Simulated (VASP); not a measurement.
# Sr2CrO4 (I4/mmm) in VASP: single point with r2SCAN

Aim: the single point of Sr2CrO4 with r2SCAN.

Everything below comes from runs of VASP 6.6.1. Logs are shortened: lines on timing, memory, paths and dates and some standing lists are left out, and cuts for length are marked.

**1. The cell of the first run**

Symmetry: I4/mmm, No. 139, tetragonal system. The conventional cell has a = 3.743 Å, b = 3.743 Å, c = 12.352 Å, α = 90.00°, β = 90.00°, γ = 90.00°. Sr (site symmetry 4mm) has 9 O at 2.46 to 2.65 Å and 4 Cr at 3.19 Å within 3.2 Å. Within 2.5 Å of Cr (site symmetry 4/mmm) lie 6 O at 1.87 to 1.94 Å. Within 2.7 Å of O (site symmetry mmm) lie 2 Cr at 1.87 Å and 4 Sr at 2.58 Å and 8 O at 2.65 to 2.70 Å. O (site symmetry 4mm) has 1 Cr at 1.94 Å and 5 Sr at 2.46 to 2.65 Å and 4 O at 2.70 Å within 2.7 Å.

**2. Single point, r2SCAN**

The input, POSCAR:

```
Sr2CrO4
1.0
    0.0000000000      3.7433830000      0.0000000000
    3.7433830000      0.0000000000      0.0000000000
    1.8716920000      1.8716920000     -6.1760380000
Sr Cr O
2 1 4
Direct
    0.3560000000      0.3560000000      0.2880000000
    0.6440000000      0.6440000000      0.7120000000
    0.0000000000      0.0000000000      0.0000000000
    0.5000000000      0.0000000000      0.0000000000
    0.0000000000      0.5000000000      0.0000000000
    0.1570000000      0.1570000000      0.6860000000
    0.8430000000      0.8430000000      0.3140000000
```

The input, INCAR.step1:

```
PREC     = Accurate       # precision mode
ENCUT    = 520            # plane-wave cutoff, eV
ISMEAR   = -1             # smearing method
SIGMA    = 0.1            # smearing width, eV
LREAL    = False          # projectors in reciprocal space
LASPH    = True           # aspherical terms in the spheres
NELM     = 60             # most SCF steps
NBANDS   = 37             # bands
GGA      = PE             # functional
ALGO     = Normal         # electronic algorithm
EDIFF    = 1E-4           # SCF threshold, eV
LWAVE    = True           # write WAVECAR
LCHARG   = False          # write CHGCAR
```

The input, INCAR.step2:

```
PREC     = Accurate       # precision mode
ENCUT    = 520            # plane-wave cutoff, eV
EDIFF    = 1E-7           # SCF threshold, eV
ISMEAR   = -1             # smearing method
SIGMA    = 0.1            # smearing width, eV
LREAL    = False          # projectors in reciprocal space
LASPH    = True           # aspherical terms in the spheres
NELM     = 60             # most SCF steps
ALGO     = Normal         # electronic algorithm
ISIF     = 2              # what is computed and relaxed
LWAVE    = False          # write WAVECAR
LCHARG   = False          # write CHGCAR
METAGGA  = R2SCAN         # meta-GGA
LMIXTAU  = True         
NBANDS   = 37             # bands
ISTART   = 1
```

The input, KPOINTS:

```
regular mesh
0
Gamma
  9 9 9
```

Potentials or basis: VASP PAW PBE potentials, release 64 (Sr_sv, Cr_pv, O).

Launch:

```
> cat potpaw_PBE.64/Sr_sv/POTCAR potpaw_PBE.64/Cr_pv/POTCAR potpaw_PBE.64/O/POTCAR > POTCAR
> cp INCAR.step1 INCAR
> mpirun -np 1 vasp_std > vasp.out
> cp INCAR.step2 INCAR
> mpirun -np 1 vasp_std > vasp.out
```

OUTCAR:

```text
PREC = Accurate
   ENCUT = 520
   EDIFF = 1E-7
   ISMEAR = -1
   LREAL = False
   LASPH = True
   NELM = 60
   ISIF = 2
   METAGGA = R2SCAN
   ISTART = 1

 ion  position               nearest neighbor table
   1  0.356  0.356  0.288-   6 2.46   4 2.58   5 2.58   5 2.58   4 2.58   7 2.65   7 2.65   7 2.65
                             7 2.65   3 3.19   3 3.19   3 3.19   3 3.19   2 3.56   2 3.72   2 3.72
   2  0.644  0.644  0.712-   7 2.46   4 2.58   5 2.58   5 2.58   4 2.58   6 2.65   6 2.65   6 2.65
                             6 2.65   3 3.19   3 3.19   3 3.19   3 3.19   1 3.56   1 3.72   1 3.72
   3  0.000  0.000  0.000-   4 1.87   5 1.87   5 1.87   4 1.87   6 1.94   7 1.94   2 3.19   1 3.19
                             2 3.19   1 3.19   2 3.19   1 3.19   2 3.19   1 3.19
   4  0.500  0.000  0.000-   3 1.87   3 1.87   1 2.58   2 2.58   2 2.58   1 2.58
   5  0.000  0.500  0.000-   3 1.87   3 1.87   2 2.58   1 2.58   2 2.58   1 2.58
   6  0.157  0.157  0.686-   3 1.94   1 2.46   2 2.65   2 2.65   2 2.65   2 2.65
   7  0.843  0.843  0.314-   3 1.94   2 2.46   1 2.65   1 2.65   1 2.65   1 2.65

  LATTYP: Found a body centered tetragonal cell.
 ALAT       =     3.7433830000
 C/A-ratio  =     3.2997093805

  Lattice vectors:

 A1 = (  -1.8716920000,   1.8716910000,   6.1760380000)
 A2 = (   1.8716910000,  -1.8716920000,   6.1760380000)
 A3 = (   1.8716920000,   1.8716920000,  -6.1760380000)

Analysis of symmetry for initial positions (statically):
=====================================================================
 Subroutine PRICEL returns:
 Original cell was already a primitive cell.

 Routine SETGRP: Setting up the symmetry group for a
 body centered tetragonal supercell.

 Subroutine GETGRP returns: Found 16 space group operations
 (whereof 16 operations were pure point group operations)
 out of a pool of 16 trial point group operations.

The static configuration has the point symmetry D_4h.

Analysis of symmetry for dynamics (positions and initial velocities):
=====================================================================
 Subroutine PRICEL returns:
 Original cell was already a primitive cell.

 Routine SETGRP: Setting up the symmetry group for a
 body centered tetragonal supercell.

 Subroutine GETGRP returns: Found 16 space group operations
 (whereof 16 operations were pure point group operations)
 out of a pool of 16 trial point group operations.

The dynamic configuration has the point symmetry D_4h.

 Subroutine INISYM returns: Found 16 space group operations
 (whereof 16 operations are pure point group operations),
 and found     1 'primitive' translations

----------------------------------------------------------------------------------------

                                     Primitive cell

  volume of cell :      86.5443

  direct lattice vectors                    reciprocal lattice vectors
     0.000000000  3.743383000  0.000000000     0.000000000  0.267138041  0.080958073
     3.743383000  0.000000000  0.000000000     0.267138041  0.000000000  0.080958073
     1.871692000  1.871692000 -6.176038000     0.000000000  0.000000000 -0.161916102

  length of vectors
     3.743383000  3.743383000  6.719368070     0.279136064  0.279136064  0.161916102

  position of ions in fractional coordinates (direct lattice)
     0.356000000  0.356000000  0.288000000
     0.644000000  0.644000000  0.712000000
     0.000000000  0.000000000  0.000000000
     0.500000000  0.000000000  0.000000000
     0.000000000  0.500000000  0.000000000
     0.157000000  0.157000000  0.686000000
     0.843000000  0.843000000  0.314000000

  ion indices of the primitive-cell ions
   primitive index   ion index
                 1           1
                 2           2
                 3           3
                 4           4
                 5           5
                 6           6
                 7           7

----------------------------------------------------------------------------------------

 KPOINTS: regular mesh

Automatic generation of k-mesh.
 Grid dimensions read from file:
 generate k-points for:    9    9    9

 Generating k-lattice:

  Cartesian coordinates                     Fractional coordinates (reciprocal lattice)
     0.000000000  0.029682005  0.008995341     0.111111111  0.000000000  0.000000000
     0.029682005  0.000000000  0.008995341     0.000000000  0.111111111  0.000000000
     0.000000000  0.000000000 -0.017990678     0.000000000  0.000000000  0.111111111

  Length of vectors
     0.031015118  0.031015118  0.017990678

  Shift w.r.t. Gamma in fractional coordinates (k-lattice)
     0.000000000  0.000000000  0.000000000

 Subroutine IBZKPT returns following result:
 ===========================================

 Found     75 irreducible k-points:

 Following reciprocal coordinates:
            Coordinates               Weight
  0.000000  0.000000  0.000000      1.000000
  0.111111  0.000000 -0.000000      8.000000
  0.222222  0.000000 -0.000000      8.000000
  0.333333  0.000000 -0.000000      8.000000
  0.444444  0.000000 -0.000000      8.000000
  0.111111  0.111111 -0.000000      8.000000
[... 16 lines left out ...]
 -0.333333  0.333333  0.000000      4.000000
  0.444444  0.444444 -0.000000      8.000000
 [... further k-points ...]
   k-points           NKPTS =     75   k-points in BZ     NKDIM =     75   number of bands    NBANDS=     37
   number of dos      NEDOS =    301   number of ions     NIONS =      7
   total plane-waves  NPLWV =  39200
   dimension x,y,z NGX =    28 NGY =   28 NGZ =   50
   dimension x,y,z NGXF=    56 NGYF=   56 NGZF=  100
   ions per type =               2   1   4
   NGX,Y,Z   is equivalent  to a cutoff of  12.43, 12.43, 12.37 a.u.
   NGXF,Y,Z  is equivalent  to a cutoff of  24.87, 24.87, 24.74 a.u.
 SYSTEM =  unknown system
   PREC   = accura    normal or accurate (medium, high low for compatibility)
   ISTART =      1    job   : 0-new  1-cont  2-samecut
   ICHARG =      0    charge: 1-file 2-atom 10-const
   ISPIN  =      1    spin polarized calculation?
   LNONCOLLINEAR =      F non collinear calculations
   LSORBIT =      F    spin-orbit coupling
   LASPH  =      T    aspherical Exc in radial PAW
   ENCUT  =  520.0 eV  38.22 Ry    6.18 a.u.   6.96  6.96 12.49*2*pi/ulx,y,z
   NELM   =     60;   NELMIN=  2; NELMDL=  0     # of ELM steps
   EDIFF  = 0.1E-06   stopping-criterion for ELM
   LREAL  =      F    real-space projection
   EDIFFG = 0.1E-05   stopping-criterion for IOM
   NSW    =      0    number of steps for IOM
   IBRION =     -1    ionic relax: 0-MD 1-quasi-New 2-CG
   NFREE  =      0    steps in history (QN), initial steepest desc. (CG)
   ISIF   =      2    stress and relaxation
   ISYM   =      2    0-nonsym 1-usesym 2-fastsym
   POTIM  = 0.5000    time-step for ionic-motion
   TEBEG  =    0.0;   TEEND  =   0.0 temperature during run
   PSTRESS=    0.0 pullay stress
   NELECT =      56.0000    total number of electrons
   NUPDOWN=      -1.0000    fix difference up-down
   EMIN   =  10.00;   EMAX   =-10.00  energy-range for DOS
   EFERMI =   0.00;   METHOD = LEGACY
   ISMEAR =    -1;   SIGMA  =   0.10  broadening in eV -4-tet -1-fermi 0-gaus
   EFERMI_NEDOS =   21; number of points for ismear=-14 and -15
   IALGO  =     38    algorithm
   IMIX   =      4    mixing-type and parameters
     AMIX     =   0.40;   BMIX     =  1.00
     AMIX_MAG =   1.60;   BMIX_MAG =  1.00
  volume/ion in A,a.u.               =      12.36        83.43
  Fermi-wavevector in a.u.,A,eV,Ry     =   1.415983  2.675820 27.279784  2.005008
  Thomas-Fermi vector in A             =   2.537365
   LORBIT       =      0    0 simple, 1 ext, 2 COOP (PROOUT), +10 PAW based schemes
   METAGGA = R2SCAN    functional components
   LHFCALC =     F    Hartree Fock is set to
   AEXX    =    0.0000 exact exchange contribution
   IVDW    =     0    specifies the selected vdW correction
   LEPSILON=     F    determine dielectric tensor
   LRPA    =     F    only Hartree local field effects (RPA)
 non-spin polarized calculation
  energy-cutoff  :      520.00
  volume of cell :       86.54
 maximum number of plane-waves:      2355
   NGX = 13   NGY = 13   NGZ = 25

 number of electron      56.0000013 magnetization

 Free energy of the ion-electron system (eV)
  ---------------------------------------------------
  ext. energy  EPLUGINS =         0.00000000
  ---------------------------------------------------
  free energy    TOTEN  =       -87.95578125 eV

  energy without entropy =      -87.80465346  energy(sigma->0) =      -87.88021735

 E-fermi :   5.0509     XC(G=0): -11.8583

 val. band max:        5.0497488363   @ k =   0.2222   0.2222   0.1111
 cond. band min:       5.0664409851   @ k =  -0.2222   0.0000   0.2222
 fundamental gap:      0.0166921487
 Fermi energy:         5.0508779009

 k-point     1 :       0.0000    0.0000    0.0000
  band No.  band energies     occupation
      1     -41.1209      2.00000
      2     -41.1209      2.00000
      3     -40.9514      2.00000
      4     -30.2040      2.00000
      5     -30.0909      2.00000
      6     -16.2734      2.00000
[... 29 lines left out ...]
     36       9.9504      0.00000
     37      11.1902      0.00000

 k-point     2 :       0.1111    0.0000   -0.0000
  band No.  band energies     occupation
      1     -41.1237      2.00000
      2     -41.1208      2.00000
      3     -40.9512      2.00000
      4     -30.1961      2.00000
      5     -30.0898      2.00000
      6     -16.2201      2.00000
[... 29 lines left out ...]
     36      10.2445      0.00000
     37      11.3288      0.00000
[... 838 lines left out ...]
     36      12.4045      0.00000
     37      12.4578      0.00000

 k-point    24 :       0.4444    0.4444   -0.0000
  band No.  band energies     occupation
      1     -41.1425      2.00000
      2     -41.1425      2.00000
      3     -40.9488      2.00000
      4     -30.0919      2.00000
      5     -30.0642      2.00000
      6     -15.1992      2.00000
[... 29 lines left out ...]
     36      11.7967      0.00000
     37      12.4216      0.00000

 [... further k-points ...]

------------------------ aborting loop because EDIFF is reached ----------------------------------------

  FORCE on cell =-STRESS in cart. coord.  units (eV):
  Direction    XX          YY          ZZ          XY          YZ          ZX
  --------------------------------------------------------------------------------------
  -------------------------------------------------------------------------------------
  Total        1.9241409      1.9241409      4.8809552      0.0000000     -0.0000004     -0.0000004
  in kB       35.6212343     35.6212343     90.3601447      0.0000000     -0.0000073     -0.0000073
  external PRESSURE =      53.8675378 kB  Pullay stress =       0.0000000 kB

 VOLUME and BASIS-vectors are now :
 -----------------------------------------------------------------------------
  energy-cutoff  :      520.00
  volume of cell :       86.54
      direct lattice vectors                 reciprocal lattice vectors
     0.000000000  3.743383000  0.000000000     0.000000000  0.267138041  0.080958073
     3.743383000  0.000000000  0.000000000     0.267138041  0.000000000  0.080958073
     1.871692000  1.871692000 -6.176038000     0.000000000  0.000000000 -0.161916102

 POSITION                                       TOTAL-FORCE (eV/Angst)
 -----------------------------------------------------------------------------------
      1.87169      1.87169     -1.77870         0.000000      0.000000     -0.333791
      3.74338      3.74338     -4.39734        -0.000000     -0.000000      0.333791
      0.00000      0.00000      0.00000        -0.000000      0.000000      0.000000
      0.00000      1.87169      0.00000        -0.000000     -0.000000      0.000000
      1.87169      0.00000      0.00000         0.000000      0.000000      0.000000
      1.87169      1.87169     -4.23676        -0.000000     -0.000000      0.296485
      3.74338      3.74338     -1.93928         0.000000      0.000000     -0.296485
 -----------------------------------------------------------------------------------
    total drift:                               -0.000000     -0.000000      0.000000

  FREE ENERGIE OF THE ION-ELECTRON SYSTEM (eV)
  ---------------------------------------------------
  free  energy   TOTEN  =       -87.9557812474 eV

  energy  without entropy=      -87.8046534598  energy(sigma->0) =      -87.88021735
```

It took 19 min on 1 thread of Intel Xeon 8481C, shared host; peak memory 0.35 GiB.

What came out:

| Item | Value |
| --- | --- |
| Free energy | -87.9558 eV |
| Pressure | 5.4 GPa |
| Largest force | 0.334 eV/Å |
| Band gap on the k mesh | zero (bands 28 and 29 overlap by 1.11 eV) |

Forces on the atoms (eV/Å):
```
Sr   0.000  0.000 -0.334
Sr   0.000  0.000  0.334
Cr   0.000  0.000  0.000
O    0.000  0.000  0.000
O    0.000  0.000  0.000
O    0.000  0.000  0.296
O    0.000  0.000 -0.296
```

Stress tensor (GPa, compression positive):
```
3.56 0.00 0.00
0.00 3.56 0.00
0.00 0.00 9.04
```

Caveat: the stress differs along the axes, from 4 to 9 GPa; the PAW data sets were made with another functional, which shifts forces and pressure a little; the run has no spin polarisation; semilocal functionals often make such compounds metallic where correlation or magnetic order opens a gap, which also shifts bond lengths. With open d or f shells a metallic result of r2SCAN can be an artefact of self-interaction; +U or a hybrid may open a gap.
